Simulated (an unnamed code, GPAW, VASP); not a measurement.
**Code comparison for NiO (Fm-3m, 4 atoms in the cell)**

Self-consistent single point.

```xyz
4
Lattice="4.1800 2.0900 2.0900 2.0900 4.1800 2.0900 2.0900 2.0900 4.1800" Properties=species:S:1:pos:R:3 pbc="T T T"
Ni     0.0000     0.0000     0.0000
Ni     4.1800     4.1800     4.1800
O      2.0900     2.0900     2.0900
O      6.2700     6.2700     6.2700
```
Moments meant for the start (each program seeds them in its own way; μB, in the order of the atoms Ni Ni O O): 2.0 -2.0 0.0 0.0.

Shared settings, as the unnamed code writes them: kpoints.mp_grid.grid = 6 6 6; scf.occupations.method = fermi_dirac; scf.occupations.width = 0.02 eV. Potentials and cutoffs stand in the table.

```tsv
code	model	pressure (GPa)	gap on the mesh (eV)	cutoff
unnamed code	LDA (PW92), default PAW files made with PBE	-18.93	–	420 eV
VASP	LDA (PZ), VASP's LDA PAW potentials (set 64)	-24.17	0.459	400 eV
GPAW	LDA (Perdew-Wang 92), GPAW PAW datasets LDA (gpaw-data 1.0.1)	–	0.512	900 eV
```

A dash marks a value that a program does not give, or that is left out as unsure.

No gap is tabulated for the unnamed code: it is not read from that output, or partly filled or unconverged empty levels leave it unsure.

Gaps are read on the mesh.

On the unnamed code's run: the magnetic order is the one reached from the typed start; others were not searched systematically.

The spread over the programs that give each value: pressure within 5.24 GPa; gap on the mesh within 0.053 eV.

The unnamed code's pressure is given at a fixed set of plane waves, as the other plane-wave codes print theirs; with its correction for the finite basis it is -18.00 GPa (the shift of 0.93 GPa shows how far the cutoff is from converged). The pressure of GPAW is left out: its cutoff lies under the one at which its stress was checked. The same LDA comes in different parametrisations, which differ slightly.

The shared mesh is coarse (it stands for a supercell whose shortest vector is 18 Å), so the values are not converged in it.

VASP's run is marked for a possible Pulay error in its stress at this cutoff; no cutoff test was made.

The starting cell has typed, rounded lattice constants, without a prior relaxation at this level.

Left out of this page: Elk and SIESTA (not drawn, or without a comparable value).

Keys are those of the unnamed code.
